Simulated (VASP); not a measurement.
# Yb (relaxed from the bcc structure, space group Im-3m): computed properties

Level of theory: r2SCAN meta-GGA, VASP's PBE PAW potentials (set 64) (plane waves; VASP).

| Item | Value |
|---|---|
| space group | Im-3m (229) |
| cell | a = b = c = 4.257 Å, α = β = γ = 90.00° |
| volume per atom | 38.57 Å^3/atom |
| band gap (over mesh and band path) | none (metal, semimetal or under 0.01 eV) |
| density | 7.45 g/cm³ |

```yaml
crystal:
  lattice:
    - [-2.12838, 2.12838, 2.12838]
    - [2.12838, -2.12838, 2.12838]
    - [2.12838, 2.12838, -2.12838]
  atoms:
    - { symbol: Yb, position: [0.00000, 0.00000, 0.00000] }
```

Yb was held divalent: its full 4f shell, which has no magnetic moment, is frozen in the core of the potential, so 4f levels and any change of valence are missing.

The structure was generated: Yb was put into the bcc type (Im-3m), which need not be its known phase. It was relaxed first, which changed the volume by -7 %. Symmetry was kept, so distortions that lower it aren't found.
